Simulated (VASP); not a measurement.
# A VASP study of Ba2SeS (PBE + D3): structure first, properties next, part 4 of 5

What structure does Ba2SeS take at this level, and what are its properties? The cell is invented: it takes the structure of COD entry 9008600, BaS (space group 225 there), with some of its atoms replaced by other elements, volume scaled by an estimate. It may not be a known or stable phase. The atoms of the start are displaced at random from the sites of a R-3m cell.

VASP 6.6.1; PBE with D3; plane waves and PAW (Ba_sv, Se, S); invented cell.

So far, gap on the k-mesh (eV): step 2 (rough relaxation of the start cell) 1.96; step 3 (relaxing cell and atoms (PBE + D3)) 1.97.

**6. Total and projected DOS (PBE + D3)**

A density of states needs more k-points than a total energy; ISMEAR = -5 takes tetrahedra, and LORBIT projects the states on the PAW spheres. The mesh is finer than in the run before.

File INCAR:

```
SYSTEM = Ba2SeS
PREC = Accurate
ENCUT = 400
EDIFF = 1E-06
NELM = 100
ISMEAR = -5
SIGMA = 0.05
LREAL = .FALSE.
ALGO = Normal
GGA = PE
IVDW = 11
NBANDS = 30
LORBIT = 11
LWAVE = .FALSE.
LCHARG = .FALSE.
KPAR = 2
NEDOS = 2001
```

File POSCAR:

```
Ba2SeS
1.0
    2.3023317400      1.3292518500      7.5354216200
   -2.3023317400      1.3292518500      7.5354216200
    0.0000000000     -2.6585036900      7.5354216200
Ba Se S
2 1 1
Direct
    0.7527891900      0.7527891900      0.7527891900
    0.2472108100      0.2472108100      0.2472108100
    0.0000000000      0.0000000000      0.0000000000
    0.5000000000      0.5000000000      0.5000000000
```

File KPOINTS:

```
Automatic mesh
0
Gamma
8 8 8
0 0 0
```

Potentials, in the order of the species: Ba_sv, Se and S (PBE family, release 64).

The run is started by

```console
$ mpirun -np 2 vasp_std
```

Output:

```text
[... set-up lines as in an earlier step ...]
 entering main loop
       N       E                     dE             d eps       ncg     rms          rms(c)
DAV:   1     0.165050551938E+03    0.16505E+03   -0.11327E+04  3900   0.744E+02
DAV:   2    -0.100909032138E+02   -0.17514E+03   -0.16293E+03  5384   0.170E+02
DAV:   3    -0.201889361415E+02   -0.10098E+02   -0.10005E+02  5158   0.411E+01
DAV:   4    -0.204391847710E+02   -0.25025E+00   -0.24990E+00  5886   0.566E+00
DAV:   5    -0.204412500957E+02   -0.20653E-02   -0.20652E-02  5038   0.462E-01    0.615E+00
DAV:   6    -0.196364956060E+02    0.80475E+00   -0.95777E-01  4910   0.432E+00    0.407E+00
DAV:   7    -0.196445564062E+02   -0.80608E-02   -0.46540E-01  4872   0.249E+00    0.216E+00
DAV:   8    -0.196652510384E+02   -0.20695E-01   -0.58700E-02  4524   0.107E+00    0.503E-01
DAV:   9    -0.196671882651E+02   -0.19372E-02   -0.10753E-02  5052   0.552E-01    0.171E-01
DAV:  10    -0.196682415126E+02   -0.10532E-02   -0.17571E-03  4580   0.188E-01    0.798E-02
DAV:  11    -0.196686518991E+02   -0.41039E-03   -0.40335E-04  4596   0.921E-02    0.501E-02
DAV:  12    -0.196686549166E+02   -0.30176E-05   -0.99493E-06  5172   0.144E-02    0.299E-02
DAV:  13    -0.196687124928E+02   -0.57576E-04   -0.79273E-05  4398   0.352E-02    0.134E-02
DAV:  14    -0.196687122621E+02    0.23071E-06   -0.70528E-07  4058   0.400E-03
   1 F= -.20322340E+02 E0= -.20322340E+02  d E =0.000000E+00
```

Elapsed: 6.5 min, on 2 MPI ranks of Intel Xeon Platinum 8488C (Sapphire Rapids), shared host; peak memory 0.95 GiB; 13 min of CPU time.

OUTCAR, selected parts (step 6):

```text
   k-points           NKPTS =     65   k-points in BZ     NKDIM =     65   number of bands    NBANDS=     30

   NELECT =      32.0000    total number of electrons

 E-fermi :   1.3383

 k-point     1 :       0.0000    0.0000    0.0000
  band No.  band energies     occupation
    ...
     12       0.1787      2.00000
     13       0.1787      2.00000
     14       1.2840      2.00000
     15       1.3343      2.00000
     16       1.3343      2.00000
     17       4.5490      0.00000
     18       4.9794      0.00000
     19       4.9824      0.00000
     20       4.9824      0.00000
     21       5.8573      0.00000
    ...

 Edisp (eV)   -0.65363

  Total       0.02106     0.02106     0.00019    -0.00000     0.00000     0.00000
  in kB       0.24386     0.24386     0.00216    -0.00000     0.00000     0.00000
  external pressure =        0.16 kB  Pullay stress =        0.00 kB

 POSITION                                       TOTAL-FORCE (eV/Angst)
 -----------------------------------------------------------------------------------
      0.00000      0.00000     17.01775        -0.000000      0.000000      0.004413
      0.00000      0.00000      5.58851        -0.000000     -0.000000     -0.004413
      0.00000      0.00000      0.00000         0.000000     -0.000000     -0.000000
      0.00000      0.00000     11.30313        -0.000000     -0.000000     -0.000000
 -----------------------------------------------------------------------------------
    total drift:                               -0.000000     -0.000000      0.000000

  FREE ENERGIE OF THE ION-ELECTRON SYSTEM (eV)
  ---------------------------------------------------
  free  energy   TOTEN  =       -20.3223401928 eV

  energy  without entropy=      -20.3223401928  energy(sigma->0) =      -20.32234019

[... 7 parts as in an earlier step ...]

[... 9 further parts left out ...]
```

Numbers from this step:

```yaml
irreducible_k_points: 65
fermi_energy: 1.338 eV
pressure: 0.01633 GPa
```

The density of states has structure finer than the step of the table below, so its rows give means over 0.5 eV, whole bins alone (the curve runs from -12.0 to 5.16 eV). Peaks (eV: height): total -11.47: 50.1, -9.79: 20.4, -0.96: 22.3, -0.64: 16.6; S p -1.57: 2.15, -0.96: 7.33, -0.64: 2.26; Ba d -1.57: 0.373, -0.96: 1.53, -0.64: 0.616, 3.94: 1.18; Se p -1.57: 1.44, -0.96: 1.87, -0.74: 2.75, -0.64: 4.61; Ba p -11.47: 46.1.

States under -12.0 eV and over 5.2 eV are left out; flat bands give spikes narrower than the energy grid, so sums over such rows miss the true count of states. Table of density of states by energy, zero at the valence-band top; means over each step; values in states/eV/cell:

```
energy (eV)  total      S p     Ba d     Se p     Ba p     Se s      S s
      -11.5   17.5   0.0219  0.00178   0.0234     15.9   0.0311   0.0218
      -11.0      0        0        0        0        0        0        0
      -10.5  0.699   3.3e-4  0.00450   1.7e-4    0.109    0.279    0.132
      -10.0   5.54  0.00183   0.0237  0.00176     1.35     1.57     1.42
       -9.5   1.68   1.8e-4  0.00432   6.5e-4    0.457    0.237    0.640
       -9.0      0        0        0        0        0        0        0
       -8.5      0        0        0        0        0        0        0
       -8.0      0        0        0        0        0        0        0
       -7.5      0        0        0        0        0        0        0
       -7.0      0        0        0        0        0        0        0
       -6.5      0        0        0        0        0        0        0
       -6.0      0        0        0        0        0        0        0
       -5.5      0        0        0        0        0        0        0
       -5.0      0        0        0        0        0        0        0
       -4.5      0        0        0        0        0        0        0
       -4.0      0        0        0        0        0        0        0
       -3.5      0        0        0        0        0        0        0
       -3.0      0        0        0        0        0        0        0
       -2.5      0        0        0        0        0        0        0
       -2.0  0.602    0.109   0.0200   0.0872  0.00416   3.8e-4   2.9e-4
       -1.5   4.72     1.00    0.174    0.663   0.0663  0.00448  0.00321
       -1.0   8.56     2.30    0.500     1.14    0.202  0.00417  0.00251
       -0.5   9.16     1.25    0.324     2.70    0.338  0.00176  0.00443
        0.0  0.564   0.0872   0.0132    0.182   0.0115   4.9e-5   5.9e-5
        0.5      0        0        0        0        0        0        0
        1.0      0        0        0        0        0        0        0
        1.5      0        0        0        0        0        0        0
        2.0  0.116   8.7e-4   0.0346  0.00101        0        0        0
        2.5  0.856   0.0114    0.259   0.0123   5.2e-4   1.5e-4   1.1e-4
        3.0   1.61   0.0285    0.499   0.0309  0.00226   6.7e-4   7.4e-4
        3.5   2.06   0.0442    0.630   0.0442  0.00678  0.00743  0.00778
        4.0   3.22   0.0855    0.958   0.0657   0.0228   0.0227   0.0229
        4.5   3.33   0.0831     1.05   0.0721   0.0329   0.0360   0.0318
```

The gap on this mesh is 1.97 eV. In the top eV of the valence band the largest shares in the PAW spheres are Se p 25 % and S p 17 %. The rest lies in smaller channels or between the spheres.

**7. Core levels (PBE + D3)**

Core levels shift with the potential at each site, so they tell like atoms on unlike sites apart.

File INCAR:

```
SYSTEM = Ba2SeS
PREC = Accurate
ENCUT = 400
EDIFF = 1E-06
NELM = 100
ISMEAR = 0
SIGMA = 0.05
LREAL = .FALSE.
ALGO = Normal
GGA = PE
IVDW = 11
NBANDS = 22
LORBIT = 11
LWAVE = .FALSE.
LCHARG = .FALSE.
KPAR = 2
ICORELEVEL = 1
```

POSCAR is that of step 6.

File KPOINTS:

```
Automatic mesh
0
Gamma
6 6 6
0 0 0
```

The run is started by

```console
$ mpirun -np 2 vasp_std
```

Output:

```text
[... set-up lines as in an earlier step ...]
 entering main loop
       N       E                     dE             d eps       ncg     rms          rms(c)
DAV:   1     0.184603437375E+03    0.18460E+03   -0.11879E+04  1408   0.102E+03
DAV:   2    -0.749185033752E+01   -0.19210E+03   -0.18178E+03  1944   0.214E+02
[... 1 cycle as in an earlier step ...]
DAV:   4    -0.204369189943E+02   -0.42839E+00   -0.42806E+00  2256   0.949E+00
[... 3 cycles as in an earlier step ...]
DAV:   8    -0.196592008879E+02   -0.14300E-01   -0.56865E-02  1702   0.122E+00    0.847E-01
DAV:   9    -0.196669314646E+02   -0.77306E-02   -0.13211E-02  1768   0.746E-01    0.166E-01
DAV:  10    -0.196677422659E+02   -0.81080E-03   -0.93043E-04  1752   0.166E-01    0.759E-02
DAV:  11    -0.196684202949E+02   -0.67803E-03   -0.63635E-04  1750   0.143E-01    0.503E-02
[... 1 cycle as in an earlier step ...]
DAV:  13    -0.196684943025E+02   -0.60608E-05   -0.24072E-05  2034   0.226E-02    0.527E-03
DAV:  14    -0.196684946573E+02   -0.35482E-06   -0.85909E-07  1250   0.497E-03
   1 F= -.20322123E+02 E0= -.20322123E+02  d E =-.115061E-14
```

Wall time 2.8 min (2 MPI ranks); peak memory 0.79 GiB.

OUTCAR, selected parts (step 7):

```text
   NELECT =      32.0000    total number of electrons

 the core state eigenenergies are
   1-  1s -37240.8703  2s  -5878.3567  2p  -5269.5647  3s  -1233.8727  3p  -1038.8065
       3d   -755.7621  4s   -234.9820  4p   -172.0854  4d    -80.8181
   2-  1s -37240.8703  2s  -5878.3567  2p  -5269.5647  3s  -1233.8727  3p  -1038.8065
       3d   -755.7621  4s   -234.9820  4p   -172.0854  4d    -80.8181
   3-  1s -12493.9930  2s  -1597.5323  2p  -1403.8777  3s   -204.2135  3p   -143.6841
       3d    -43.8722
   4-  1s  -2395.8789  2s   -201.9910  2p   -146.7591

 E-fermi :   1.5906

 Edisp (eV)   -0.65363

 POSITION                                       TOTAL-FORCE (eV/Angst)
 -----------------------------------------------------------------------------------
      0.00000      0.00000     17.01775         0.000000      0.000000      0.004121
      0.00000      0.00000      5.58851         0.000000     -0.000000     -0.004121
      0.00000      0.00000      0.00000         0.000000     -0.000000     -0.000000
      0.00000      0.00000     11.30313        -0.000000      0.000000     -0.000000
 -----------------------------------------------------------------------------------
    total drift:                               -0.000000     -0.000000      0.000000

[... 18 parts as in an earlier step ...]

[... 2 further parts left out ...]
```

These are scalar-relativistic Kohn-Sham levels of the ground state, with no core hole, so they are not binding energies.

Numbers from this step:

- bands: 22
- irreducible k-points: 32
- Fermi energy: 1.591 eV
- pressure: 0.01101 GPa

Kohn-Sham core levels. Core levels, by row:

```
atom  shell  level below the valence-band top (eV)
 Ba1     1s                                  37242
 Ba1     2s                                   5880
 Ba1     2p                                   5271
 Ba1     3s                                   1235
 Ba1     3p                                   1040
 Ba1     3d                                  757.1
 Ba1     4s                                  236.3
 Ba1     4p                                  173.4
 Ba1     4d                                  82.15
 Ba2     1s                                  37242
 Ba2     2s                                   5880
 Ba2     2p                                   5271
 Ba2     3s                                   1235
 Ba2     3p                                   1040
 Ba2     3d                                  757.1
 Ba2     4s                                  236.3
 Ba2     4p                                  173.4
 Ba2     4d                                  82.15
 Se3     1s                                  12495
 Se3     2s                                   1599
 Se3     2p                                   1405
 Se3     3s                                  205.5
 Se3     3p                                    145
 Se3     3d                                  45.21
  S4     1s                                   2397
  S4     2s                                  203.3
  S4     2p                                  148.1
```

Atoms of one element give levels within 0.1 eV of each other.

(Continued in part 5 of 5.)

[Lines on the potential files, build, host, timing and source positions are cut from VASP's logs without a mark.]

[Logs are printed without paths, hosts, clocks, repeated set-up lines and the standing remarks that a program may print on its own settings, such as how far it seeks lower states.]

[Hosts, paths, dates, database ids (printed as entryN), source tags and the programs' standing remarks are cut or masked in the printed files.]

[A measured line is paired with the nearest computed mode of its activity, which favours agreement.]

[In band tables of VASP the shares of atoms and orbitals are scaled to a sum of 1 inside the atoms' spheres.]
